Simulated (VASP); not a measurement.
Calculation: PBE GGA, VASP's PBE PAW potentials (set 64) (plane waves; VASP).

Input for VASP

**KPOINTS**
```
K-points
0
gamma
  8 8 8
0 0 0
```

POSCAR:
```
EuS
1
    0.0000000000     2.9379275562     2.9379275562
    2.9379275562     0.0000000000     2.9379275562
    2.9379275562     2.9379275562     0.0000000000
Eu S
1 1
Direct
  0.0000000000   0.0000000000   0.0000000000
  0.4659624010   0.5340375990   0.5340375990
```

**INCAR**
```
SYSTEM = EuS
PREC = Accurate
ENCUT = 480
EDIFF = 1E-7
NELM = 100
ALGO = Normal
LREAL = .FALSE.
LASPH = .TRUE.
ISMEAR = 0
SIGMA = 0.05
GGA = PE
LMAXMIX = 6
LWAVE = .FALSE.
LCHARG = .FALSE.
ISIF = 2
```

POTCAR, in this order: Eu_2 S (PBE.64 set). Program: vasp_std.

Output of the run:

File OSZICAR:
```
       N       E                     dE             d eps       ncg     rms          rms(c)
DAV:   1     0.658898470968E+02    0.65890E+02   -0.57655E+03  1354   0.106E+03
DAV:   2    -0.495166306209E+01   -0.70842E+02   -0.66505E+02  1953   0.279E+02
DAV:   3    -0.107790980159E+02   -0.58274E+01   -0.56613E+01  2158   0.621E+01
DAV:   4    -0.108664202978E+02   -0.87322E-01   -0.87184E-01  2012   0.693E+00
DAV:   5    -0.108680256526E+02   -0.16054E-02   -0.16046E-02  2109   0.909E-01    0.142E+01
DAV:   6    -0.105560932912E+02    0.31193E+00   -0.92686E-01  2100   0.601E+00    0.980E+00
DAV:   7    -0.105707378110E+02   -0.14645E-01   -0.19075E-01  2185   0.297E+00    0.314E+00
DAV:   8    -0.105731807324E+02   -0.24429E-02   -0.26357E-02  2075   0.118E+00    0.140E-01
DAV:   9    -0.105735358980E+02   -0.35517E-03   -0.84734E-04  1673   0.250E-01    0.124E-01
DAV:  10    -0.105738683559E+02   -0.33246E-03   -0.45834E-04  1748   0.168E-01    0.613E-02
DAV:  11    -0.105738753959E+02   -0.70401E-05   -0.92047E-05  2072   0.681E-02    0.344E-02
DAV:  12    -0.105738756096E+02   -0.21371E-06   -0.59137E-06  1966   0.190E-02    0.164E-02
DAV:  13    -0.105738761701E+02   -0.56051E-06   -0.12447E-06  1670   0.805E-03    0.475E-03
DAV:  14    -0.105738762313E+02   -0.61174E-07   -0.10511E-07  2073   0.319E-03
   1 F= -.10573876E+02 E0= -.10573876E+02  d E =-.659906E-14
```

### OUTCAR
```
------------------------ aborting loop because EDIFF is reached ----------------------------------------
  FORCE on cell =-STRESS in cart. coord.  units (eV):
  Direction    XX          YY          ZZ          XY          YZ          ZX
  --------------------------------------------------------------------------------------
  Total        0.8994857     -0.0989511     -0.0989511     -0.0000000      0.0000000      0.0000000
  in kB       28.4152567     -3.1259216     -3.1259216     -0.0000000      0.0000000      0.0000000
  external PRESSURE =       7.3878045 kB  Pullay stress =       0.0000000 kB
  volume of cell :       50.72
      direct lattice vectors                 reciprocal lattice vectors
     0.000000000  2.937927556  2.937927556    -0.170187995  0.170187995  0.170187995
     2.937927556  0.000000000  2.937927556     0.170187995 -0.170187995  0.170187995
     2.937927556  2.937927556  0.000000000     0.170187995  0.170187995 -0.170187995
 POSITION                                       TOTAL-FORCE (eV/Angst)
 -----------------------------------------------------------------------------------
      0.00000      0.00000      0.00000         0.691520      0.000000      0.000000
      3.13793      2.93793      2.93793        -0.691520      0.000000      0.000000
 -----------------------------------------------------------------------------------
    total drift:                                0.000025     -0.000000     -0.000000
  FREE ENERGIE OF THE ION-ELECTRON SYSTEM (eV)
  ---------------------------------------------------
  free  energy   TOTEN  =       -10.5738762313 eV

  energy  without entropy=      -10.5738762313  energy(sigma->0) =      -10.57387623
```
(Selected blocks of OUTCAR.)

The 4f electrons are frozen in the core of the lanthanide potential, so 4f levels, which can set the real gap, and their magnetism are missing.

The compound is EuS in the rock salt structure. This cell was strained or had an atom moved on purpose.
